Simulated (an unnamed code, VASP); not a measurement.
Given: the input of a run of the unnamed code on RhO2.

Contents of input.yaml:

```yaml
crystal:
  lattice:
    - [0.0, 2.39676113, 2.39676113]
    - [2.39676113, 0.0, 2.39676113]
    - [2.39676113, 2.39676113, 0.0]
  atoms:
    - { symbol: Rh, position: [0.0, 0.0, 0.0] }
    - { symbol: O, position: [0.25, 0.25, 0.25] }
    - { symbol: O, position: [0.75, 0.75, 0.75] }
hamiltonian:
  xc: lda
  pseudopotentials: { kind: paw }
kpoints:
  mp_grid: { grid: [10, 10, 10] }
scf:
  occupations: { method: fermi_dirac, width: 0.05 }
output:
  forces: true
  stress: true
  eigenvalues: true
relax:
  f_tol: 0.01
  max_steps: 40
  cell: { stress_tol: 0.05 }
```

Potentials or basis: unnamed-code PAW.

Run with:

```sh
$ dft run input.yaml --threads 2 --pin off --max-ram 5632MiB --backend cpu --events-out ev --progress --plain --runs-dir out
```

Problem. Set up the same calculation for VASP 6.6.1. Potentials there: VASP PAW LDA potentials, release 64 (Rh_pv, O).

Solution. As run (the cutoff follows the program's own potentials):

Contents of INCAR:

```
PREC = Accurate
ENCUT = 600
EDIFF = 1E-7
ISMEAR = -1
SIGMA = 0.05
LREAL = F
LASPH = T
NELM = 60
ALGO = Normal
ISIF = 3
LWAVE = F
LCHARG = F
GGA = CA
IBRION = 2
NSW = 60
EDIFFG = -0.01
```

KPOINTS

```
Automatic mesh
0
Gamma
  10 10 10
```

POSCAR

```
RhO2
1.0
    0.0000000000      2.3967611300      2.3967611300
    2.3967611300      0.0000000000      2.3967611300
    2.3967611300      2.3967611300      0.0000000000
Rh O
1 2
Direct
    0.0000000000      0.0000000000      0.0000000000
    0.2500000000      0.2500000000      0.2500000000
    0.7500000000      0.7500000000      0.7500000000
```

Potentials or basis: VASP PAW LDA potentials, release 64 (Rh_pv, O).

Command:

```bash
$ cat potpaw_LDA.64/Rh_pv/POTCAR potpaw_LDA.64/O/POTCAR > POTCAR
$ mpirun -np 1 vasp_std > vasp.out
```

Both were run:

|  | VASP | unnamed code | unnamed code less VASP |
| --- | --- | --- | --- |
| gap on the k mesh at the Fermi level, each at its own relaxed structure (eV) | none | none | - |
| relaxed volume (Å³/atom) | 9.26 | 9.25 | -0.014 |
| relaxed cell length with the largest relative difference (Å) | 3.400 | 3.398 | -0.0017 |

A gap of «none» marks a metal or a gap that the smearing closes. The two sets of potentials don't hold the same shells in valence.

Caveats: an odd number of electrons without spin polarisation forces a metal; a magnetic or distorted state may lie lower; the plane-wave basis is chosen anew once the cell has moved, so the energies of steps on either side of that aren't comparable (unnamed code); the pressure holds a Pulay correction of +1.2 GPa for the finite cutoff (unnamed code); the PAW data sets come from PBE, with cores solved anew for the run's functional, which leaves a small shift of forces and pressure (unnamed code).

Run times:

- unnamed code: 2.1 s of wall time on 2 threads of an AMD EPYC 9R45 (Zen 5), started by `dft run input.yaml --threads 2 --pin off --max-ram 5632MiB --backend cpu --events-out ev --progress --plain --runs-dir out`.

Each time is that of a single run on a host shared with other jobs, which can slow it. The unnamed code's time covers its whole relaxation, of 6 steps. The unnamed code was a development build.
